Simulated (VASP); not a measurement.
VASP runs on Na$_{2}$S (antifluorite) share one base input (PBE GGA, plane waves, VASP's PBE PAW potentials (set 64)) and change the settings named in each case.

File KPOINTS:
```
Automatic mesh
0
Gamma
5 5 5
0 0 0
```

### POSCAR
```
Na2S
1
    0.0000000000     3.3534930000     3.2558360000
    3.3010030000     0.0000000000     3.2558360000
    3.3010030000     3.3534930000     0.0000000000
Na S
2 1
Direct
  0.2500000000   0.2500000000   0.2500000000
  0.7500000000   0.7500000000   0.7500000000
 -0.0056700000   0.0056700000   0.0056700000
```

### INCAR
```
# general
SYSTEM = Na2S
PREC   = Accurate
ENCUT  = 400
LREAL  = .False.   # projection in real space or not
LASPH  = .True.

# electronic loop
EDIFF  = 1E-6
NELM   = 100
ALGO   = Normal

# smearing
ISMEAR = 0
SIGMA  = 0.05   # width (eV)

# functional
GGA    = PE

# ions
ISIF   = 2

# output
LWAVE  = .False.
LCHARG = .False.
```

POTCAR, in this order: Na_pv S (PBE.64 set). Program: vasp_std.

```json
[
 {"change": "base run", "electronic steps": "13"},
 {"change": "ALGO = Fast", "electronic steps": "16"},
 {"change": "ALGO = VeryFast", "electronic steps": "22"},
 {"change": "ALGO = All", "electronic steps": "17"},
 {"change": "ALGO = Damped", "electronic steps": "21"},
 {"change": "ALGO = Conjugate", "electronic steps": "17"}
]
```

Left out are runs that ran out of time, are held back, or changed the cell or the kind of run, fixed moments of cells without a moment, rows past the twelfth, gaps on odd meshes, pressures of charged cells and columns that move by less than the noise.

The compound is Na2S in the antifluorite structure. The cell was not relaxed at this level, it is distorted from the ideal structure.
